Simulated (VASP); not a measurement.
# Mn4SiNi4Ge3 (Pm) in VASP: relaxation of cell and atoms with PBE

Aim: the relaxation of cell and atoms of Mn4SiNi4Ge3 with PBE.

All numbers are computed with VASP 6.6.1; they aren't measurements. Logs are shortened: lines on timing, memory, paths and dates and some standing lists are left out, and cuts for length are marked.

## (1) The structure

Symmetry: Pm, No. 6, monoclinic system. Conventional cell: a = 6.075 Å, b = 3.621 Å, c = 7.014 Å, α = 90.00°, β = 90.00°, γ = 90.00°. Mn (site symmetry m) has 1 Si at 2.54 Å and 4 Ge at 2.55 to 2.61 Å and 6 Ni at 2.81 to 2.86 Å as nearest neighbours. Around Mn (site symmetry m) lie 3 Ge at 2.54 to 2.55 Å and 2 Si at 2.61 Å and 6 Ni at 2.81 to 2.86 Å. Mn (site symmetry m) has 5 Ge at 2.54 to 2.61 Å and 6 Ni at 2.81 to 2.86 Å as nearest neighbours. Around Mn (site symmetry m) lie 3 Ge at 2.54 to 2.61 Å and 2 Si at 2.55 Å and 6 Ni at 2.81 to 2.86 Å. Ge (site symmetry m) is surrounded by 4 Ni at 2.30 to 2.35 Å and 5 Mn at 2.54 to 2.61 Å. Ge (site symmetry m) is surrounded by 4 Ni at 2.30 to 2.35 Å and 5 Mn at 2.54 to 2.61 Å. Ge (site symmetry m) has 4 Ni at 2.30 to 2.35 Å and 5 Mn at 2.54 to 2.61 Å as nearest neighbours. Si (site symmetry m) has 4 Ni at 2.30 to 2.35 Å and 5 Mn at 2.54 to 2.61 Å as nearest neighbours.

The cell comes from a database or a generator and needn't be the stable form of this composition.

## (2) Relaxation of cell and atoms, PBE, collinear spin, ferromagnetic start

Input file INCAR:

```
  ALGO = Normal
  EDIFF = 1E-7
  EDIFFG = -0.02
  ENCUT = 600
  GGA = PE
  IBRION = 2
  ISIF = 3
  ISMEAR = 0
  ISPIN = 2
  LASPH = T
  LCHARG = F
  LMAXMIX = 4
  LORBIT = 11
  LREAL = F
  LWAVE = F
  MAGMOM = 4 4 4 4 0 0 0 0 1 1 1 1
  NELM = 150
  NSW = 40
  PREC = Accurate
  SIGMA = 0.02
```

Input file KPOINTS:

```
k-points
0
Gamma
  3 2 2
```

Input file POSCAR:

```
Mn4SiNi4Ge3
1.0
    0.0000000000     -3.6209850300      0.0000000000
   -6.0746341600      0.0000000000      0.0000000000
    0.0000000000      0.0000000000     -7.0144867700
Mn Ge Si Ni
4 3 1 4
Direct
    0.2500000000      0.5290877900      0.6717908800
    0.7500000000      0.9709122100      0.1717908800
    0.2500000000      0.0290877900      0.8282091200
    0.7500000000      0.4709122100      0.3282091200
    0.7500000000      0.7373769800      0.8712442200
    0.7500000000      0.2373769800      0.6287557800
    0.2500000000      0.2626230200      0.1287557800
    0.2500000000      0.7626230200      0.3712442200
    0.7500000000      0.3584286500      0.9398544300
    0.7500000000      0.8584286500      0.5601455700
    0.2500000000      0.1415713500      0.4398544300
    0.2500000000      0.6415713500      0.0601455700
```

Potentials or basis: VASP PAW PBE potentials, release 64 (Mn_pv, Ge_d, Si, Ni).

Run with:

```console
$ cat potpaw_PBE.64/Mn_pv/POTCAR potpaw_PBE.64/Ge_d/POTCAR potpaw_PBE.64/Si/POTCAR potpaw_PBE.64/Ni/POTCAR > POTCAR
$ mpirun -np 1 vasp_std > vasp.out
```

OUTCAR:

```text
EDIFF = 1E-7
   EDIFFG = -0.02
   ENCUT = 600
   GGA = PE
   IBRION = 2
   ISIF = 3
   ISMEAR = 0
   ISPIN = 2
   LASPH = T
   LORBIT = 11
   LREAL = F
   NELM = 150
   NSW = 40
   PREC = Accurate

 ion  position               nearest neighbor table
   1  0.250  0.529  0.672-   8 2.54   6 2.55   6 2.55   5 2.61   5 2.61  12 2.81   9 2.81   9 2.81
                            10 2.81  10 2.81  11 2.86   4 3.03   4 3.03
   2  0.750  0.971  0.172-   5 2.54   7 2.55   7 2.55   8 2.61   8 2.61  10 2.81  11 2.81  11 2.81
                            12 2.81  12 2.81   9 2.86   3 3.03   3 3.03
   3  0.250  0.029  0.828-   7 2.54   5 2.55   5 2.55   6 2.61   6 2.61  11 2.81  10 2.81  10 2.81
                             9 2.81   9 2.81  12 2.86   2 3.03   2 3.03
   4  0.750  0.471  0.328-   6 2.54   8 2.55   8 2.55   7 2.61   7 2.61   9 2.81  12 2.81  12 2.81
                            11 2.81  11 2.81  10 2.86   1 3.03   1 3.03
   5  0.750  0.737  0.871-  10 2.30  12 2.32  12 2.32   9 2.35   2 2.54   3 2.55   3 2.55   1 2.61
                             1 2.61
   6  0.750  0.237  0.629-   9 2.30  11 2.32  11 2.32  10 2.35   4 2.54   1 2.55   1 2.55   3 2.61
                             3 2.61
   7  0.250  0.263  0.129-  11 2.30   9 2.32   9 2.32  12 2.35   3 2.54   2 2.55   2 2.55   4 2.61
                             4 2.61
   8  0.250  0.763  0.371-  12 2.30  10 2.32  10 2.32  11 2.35   1 2.54   4 2.55   4 2.55   2 2.61
                             2 2.61
   9  0.750  0.358  0.940-   6 2.30   7 2.32   7 2.32   5 2.35  12 2.64  12 2.64   4 2.81   1 2.81
                             1 2.81   3 2.81   3 2.81   2 2.86
  10  0.750  0.858  0.560-   5 2.30   8 2.32   8 2.32   6 2.35  11 2.64  11 2.64   2 2.81   3 2.81
                             3 2.81   1 2.81   1 2.81   4 2.86
  11  0.250  0.142  0.440-   7 2.30   6 2.32   6 2.32   8 2.35  10 2.64  10 2.64   3 2.81   2 2.81
                             2 2.81   4 2.81   4 2.81   1 2.86
  12  0.250  0.642  0.060-   8 2.30   5 2.32   5 2.32   7 2.35   9 2.64   9 2.64   1 2.81   4 2.81
                             4 2.81   2 2.81   2 2.81   3 2.86

  LATTYP: Found a simple orthorhombic cell.
 ALAT       =     3.6209850300
 B/A-ratio  =     1.6776192416
 C/A-ratio  =     1.9371764069

  Lattice vectors:

 A1 = (   0.0000000000,  -3.6209850300,   0.0000000000)
 A2 = (  -6.0746341600,   0.0000000000,   0.0000000000)
 A3 = (   0.0000000000,   0.0000000000,  -7.0144867700)

Analysis of symmetry for initial positions (statically):
=====================================================================
 Subroutine PRICEL returns:
 Original cell was already a primitive cell.

 Routine SETGRP: Setting up the symmetry group for a
 simple orthorhombic supercell.

 Subroutine GETGRP returns: Found  2 space group operations
 (whereof  1 operations were pure point group operations)
 out of a pool of  8 trial point group operations.

The static configuration has the point symmetry C_1 .
 The point group associated with its full space group is C_1h.

Analysis of symmetry for dynamics (positions and initial velocities):
=====================================================================
 Subroutine PRICEL returns:
 Original cell was already a primitive cell.

 Routine SETGRP: Setting up the symmetry group for a
 simple orthorhombic supercell.

 Subroutine GETGRP returns: Found  2 space group operations
 (whereof  1 operations were pure point group operations)
 out of a pool of  8 trial point group operations.

The dynamic configuration has the point symmetry C_1 .
 The point group associated with its full space group is C_1h.

Analysis of structural, dynamic, and magnetic symmetry:
=====================================================================
 Subroutine PRICEL returns:
 Original cell was already a primitive cell.

 Routine SETGRP: Setting up the symmetry group for a
 simple orthorhombic supercell.

 Subroutine GETGRP returns: Found  2 space group operations
 (whereof  1 operations were pure point group operations)
 out of a pool of  8 trial point group operations.

The overall configuration has the point symmetry C_1 .
 The point group associated with its full space group is C_1h.

 Subroutine INISYM returns: Found  2 space group operations
 (whereof  1 operations are pure point group operations),
 and found     1 'primitive' translations

----------------------------------------------------------------------------------------

                                     Primitive cell

  volume of cell :     154.2918

  direct lattice vectors                    reciprocal lattice vectors
     0.000000000 -3.620985030  0.000000000     0.000000000 -0.276167946  0.000000000
    -6.074634160  0.000000000  0.000000000    -0.164618967  0.000000000  0.000000000
     0.000000000  0.000000000 -7.014486770     0.000000000  0.000000000 -0.142562105

  length of vectors
     3.620985030  6.074634160  7.014486770     0.276167946  0.164618967  0.142562105

[... 73 lines left out ...]
 SYSTEM =  unknown system
   PREC   = accura    normal or accurate (medium, high low for compatibility)
   ISTART =      0    job   : 0-new  1-cont  2-samecut
   ICHARG =      2    charge: 1-file 2-atom 10-const
   ISPIN  =      2    spin polarized calculation?
   LNONCOLLINEAR =      F non collinear calculations
   LSORBIT =      F    spin-orbit coupling
   LASPH  =      T    aspherical Exc in radial PAW
   ENCUT  =  600.0 eV  44.10 Ry    6.64 a.u.   7.23 12.13 14.01*2*pi/ulx,y,z
   NELM   =    150;   NELMIN=  2; NELMDL= -5     # of ELM steps
   EDIFF  = 0.1E-06   stopping-criterion for ELM
   LREAL  =      F    real-space projection
   EDIFFG = -.2E-01   stopping-criterion for IOM
   NSW    =     40    number of steps for IOM
   IBRION =      2    ionic relax: 0-MD 1-quasi-New 2-CG
   NFREE  =      1    steps in history (QN), initial steepest desc. (CG)
   ISIF   =      3    stress and relaxation
   ISYM   =      2    0-nonsym 1-usesym 2-fastsym
   POTIM  = 0.5000    time-step for ionic-motion
   TEBEG  =    0.0;   TEEND  =   0.0 temperature during run
   PSTRESS=    0.0 pullay stress
   NELECT =     138.0000    total number of electrons
   NUPDOWN=      -1.0000    fix difference up-down
   EMIN   =  10.00;   EMAX   =-10.00  energy-range for DOS
   EFERMI =   0.00;   METHOD = LEGACY
   ISMEAR =     0;   SIGMA  =   0.02  broadening in eV -4-tet -1-fermi 0-gaus
   EFERMI_NEDOS =   21; number of points for ismear=-14 and -15
   IALGO  =     38    algorithm
   IMIX   =      4    mixing-type and parameters
     AMIX     =   0.40;   BMIX     =  1.00
     AMIX_MAG =   1.60;   BMIX_MAG =  1.00
  volume/ion in A,a.u.               =      12.86        86.77
  Fermi-wavevector in a.u.,A,eV,Ry     =   1.577322  2.980706 33.850529  2.487944
  Thomas-Fermi vector in A             =   2.678021
   LORBIT       =     11    0 simple, 1 ext, 2 COOP (PROOUT), +10 PAW based schemes
   GGA     = PE    functional components
   LHFCALC =     F    Hartree Fock is set to
   AEXX    =    0.0000 exact exchange contribution
   IVDW    =     0    specifies the selected vdW correction
   LEPSILON=     F    determine dielectric tensor
   LRPA    =     F    only Hartree local field effects (RPA)
 conjugate gradient relaxation of ions
 spin polarized calculation
 Gauss-broadening in eV      SIGMA  =   0.02
  energy-cutoff  :      600.00
  volume of cell :      154.29
 maximum number of plane-waves:      5163
 NGX is ok and might be reduce to    30
   NGX = 15   NGY = 25   NGZ = 29

--------------------------------------- Ionic step        1  -------------------------------------------

 number of electron     138.0000023 magnetization      11.8317242

 Free energy of the ion-electron system (eV)
  ---------------------------------------------------
  ext. energy  EPLUGINS =         0.00000000
  ---------------------------------------------------
  free energy    TOTEN  =       -80.40092103 eV

  energy without entropy =      -80.40034617  energy(sigma->0) =      -80.40063360

------------------------ aborting loop because EDIFF is reached ----------------------------------------

  FORCE on cell =-STRESS in cart. coord.  units (eV):
  Direction    XX          YY          ZZ          XY          YZ          ZX
  --------------------------------------------------------------------------------------
  -------------------------------------------------------------------------------------
  Total       -1.0166093      0.9721398      0.1499768      0.0000000      0.0000000     -0.5012707
  in kB      -10.5565478     10.0947729      1.5573705      0.0000000      0.0000000     -5.2052332
  external PRESSURE =       0.3651985 kB  Pullay stress =       0.0000000 kB
[... 119 lines left out ...]
  FREE ENERGIE OF THE ION-ELECTRON SYSTEM (eV)
  ---------------------------------------------------
  free  energy   TOTEN  =       -80.5094563992 eV

  energy  without entropy=      -80.5087880964  energy(sigma->0) =      -80.50912225

[... ionic steps 4 to 27 ...]

--------------------------------------- Ionic step       28  -------------------------------------------

 number of electron     137.9999984 magnetization      11.8331835

------------------------ aborting loop because EDIFF is reached ----------------------------------------
[... 87 lines left out ...]
--------------------------------------- Ionic step       30  -------------------------------------------

 number of electron     137.9999986 magnetization      11.8332734

 Free energy of the ion-electron system (eV)
  ---------------------------------------------------
  ext. energy  EPLUGINS =         0.00000000
  ---------------------------------------------------
  free energy    TOTEN  =       -80.56370278 eV

  energy without entropy =      -80.56274545  energy(sigma->0) =      -80.56322412

 E-fermi :   9.2118     XC(G=0): -12.6963

 val. band max:        9.2117568219   @ k =   0.3333   0.0000   0.5000
 cond. band min:       9.2594684403   @ k =   0.0000   0.5000   0.5000
 fundamental gap:      0.0477116185
 Fermi energy:         9.2118232439

 spin component 1

 k-point     1 :       0.0000    0.0000    0.0000
  band No.  band energies     occupation
      1     -40.3066      1.00000
      2     -40.2877      1.00000
      3     -40.2738      1.00000
      4     -40.2541      1.00000
      5     -40.2478      1.00000
      6     -40.2474      1.00000
[... 661 lines left out ...]
     80      11.3831      0.00000
     81      11.4137      0.00000
 Fermi energy:         9.2118232439

 spin component 2

 k-point     1 :       0.0000    0.0000    0.0000
  band No.  band energies     occupation
      1     -37.1257      1.00000
      2     -37.1098      1.00000
      3     -37.0932      1.00000
      4     -37.0880      1.00000
      5     -37.0836      1.00000
      6     -37.0809      1.00000
[... 661 lines left out ...]
     80      12.5598      0.00000
     81      12.6095      0.00000
 [bands above 81 left out]

------------------------ aborting loop because EDIFF is reached ----------------------------------------

  FORCE on cell =-STRESS in cart. coord.  units (eV):
  Direction    XX          YY          ZZ          XY          YZ          ZX
  --------------------------------------------------------------------------------------
  -------------------------------------------------------------------------------------
  Total       -0.0434579     -0.0359998     -0.0086426      0.0000000      0.0000000      0.0138435
  in kB       -0.4539526     -0.3760461     -0.0902783      0.0000000      0.0000000      0.1446059
  external PRESSURE =      -0.3067590 kB  Pullay stress =       0.0000000 kB
[... 27 lines left out ...]
  FREE ENERGIE OF THE ION-ELECTRON SYSTEM (eV)
  ---------------------------------------------------
  free  energy   TOTEN  =       -80.5637027790 eV

  energy  without entropy=      -80.5627454525  energy(sigma->0) =      -80.56322412

 reached required accuracy - stopping structural energy minimisation

 total charge

# of ion       s       p       d       tot
------------------------------------------
    1        0.260   6.247   5.094  11.601
    2        0.264   6.253   5.088  11.605
    3        0.258   6.245   5.095  11.597
    4        0.262   6.250   5.088  11.601
    5        1.103   1.359  10.105  12.567
    6        1.104   1.364  10.109  12.576
    7        1.104   1.358  10.106  12.568
    8        0.744   0.937   0.000   1.681
    9        0.456   0.544   8.446   9.446
   10        0.471   0.581   8.435   9.487
   11        0.468   0.572   8.445   9.484
   12        0.463   0.556   8.437   9.455
--------------------------------------------------
tot          6.956  32.266  84.448 123.670

 magnetization (x)

# of ion       s       p       d       tot
------------------------------------------
    1        0.015   0.013   2.927   2.955
    2        0.016   0.015   2.929   2.960
    3        0.016   0.015   2.954   2.985
    4        0.015   0.013   2.936   2.965
    5       -0.018  -0.117   0.004  -0.131
    6       -0.017  -0.116   0.004  -0.130
    7       -0.017  -0.112   0.003  -0.126
    8       -0.017  -0.085   0.000  -0.103
    9       -0.018  -0.039   0.149   0.092
   10       -0.019  -0.041   0.183   0.122
   11       -0.018  -0.040   0.159   0.101
   12       -0.020  -0.040   0.177   0.117
--------------------------------------------------
tot         -0.083  -0.535  12.427  11.809
```

Run time: 1.7 h. Hardware: 1 thread of AMD EPYC 9R45 (Zen 5), shared host; peak memory 0.45 GiB.

Results:

```yaml
Free_energy: -80.5637 eV
Relaxed_volume: 12.78 Å³/atom
Relaxed_cell: a = 3.694 Å, b = 5.870 Å, c = 7.073 Å, α = 90.27°, β = 90.00°, γ = 90.00°
Space_group_after_relaxing_to_0.05_Å: Pm (No. 6)
Energy_gained_by_relaxing: 13.6 meV/atom
Ionic_steps: 30
Pressure_after_relaxing: 0.0 GPa
Largest_force_after_relaxing: 0.014 eV/Å
Band_gap_on_the_k_mesh: none (metal or under the smearing width)
Net_moment: 11.83 μB per cell
Site_moments: Mn +2.96, +2.98; Ge -0.13; Si -0.10; Ni +0.09, +0.12, +0.10 μB
Valence_electrons_inside_the_program's_atomic_spheres: Mn 11.60, 11.61; Ge 12.57, 12.58; Si 1.68; Ni 9.45, 9.49, 9.48, 9.46
```

Forces in eV/Å, atoms in the order of the input:
```
Mn   0.000  0.000 -0.011
Mn   0.001  0.000 -0.001
Mn   0.003  0.000  0.005
Mn   0.010  0.000  0.010
Ge  -0.012  0.000 -0.007
Ge  -0.005  0.000  0.001
Ge   0.005  0.000  0.002
Si  -0.004  0.000  0.004
Ni   0.003  0.000  0.000
Ni  -0.007  0.000 -0.002
Ni   0.007  0.000 -0.002
Ni   0.000  0.000  0.000
```

Step by step:
```csv
step,energy change (eV),largest force (eV/Å),pressure (GPa),volume (Å³)
1,0.0000,0.7438,0.04,154.29
2,-0.0859,0.3430,-0.35,154.35
3,-0.1085,0.3609,-0.47,154.40
4,-0.1263,0.1693,0.25,153.43
5,-0.1265,0.1696,0.33,153.33
6,-0.1349,0.1193,-0.06,153.68
7,-0.1372,0.1615,-0.40,153.96
8,-0.1442,0.1223,0.11,153.36
9,-0.1454,0.1452,0.52,152.90
10,-0.1488,0.1385,0.08,153.24
11,-0.1495,0.1516,-0.21,153.47
12,-0.1543,0.1150,-0.26,153.41
13,-0.1546,0.1174,-0.26,153.40
14,-0.1581,0.0808,0.21,152.92
15,-0.1584,0.0820,0.40,152.72
16,-0.1604,0.0538,-0.03,153.20
17,-0.1604,0.0583,-0.14,153.30
18,-0.1610,0.0419,0.02,153.17
19,-0.1611,0.0472,0.05,153.14
20,-0.1615,0.0310,0.07,153.20
21,-0.1615,0.0673,0.01,153.37
22,-0.1617,0.0383,0.03,153.28
23,-0.1621,0.0391,0.02,153.35
24,-0.1623,0.0380,-0.07,153.45
25,-0.1625,0.0236,-0.01,153.36
26,-0.1625,0.0301,0.12,153.23
27,-0.1626,0.0225,0.11,153.26
28,-0.1627,0.0225,0.02,153.35
29,-0.1627,0.0228,-0.03,153.40
30,-0.1628,0.0138,-0.03,153.38
```

Final structure:
```
Mn Ge Si Ni
1.0
     0.00000   -3.69407    0.00000
    -5.87006    0.00000    0.01376
     0.01627    0.00000   -7.07332
Mn Ge Si Ni
4 3 1 4
Direct
  0.25000 0.53729 0.67675
  0.75000 0.96044 0.18813
  0.25000 0.03411 0.81519
  0.75000 0.47551 0.31956
  0.75000 0.75127 0.87545
  0.75000 0.25082 0.62205
  0.25000 0.24860 0.12476
  0.25000 0.75184 0.37745
  0.75000 0.35640 0.94035
  0.75000 0.85059 0.55338
  0.25000 0.13576 0.43900
  0.25000 0.64736 0.06794
```

Caveat: the k mesh is coarse (spacing up to 0.58 Å⁻¹), so the values aren't converged.
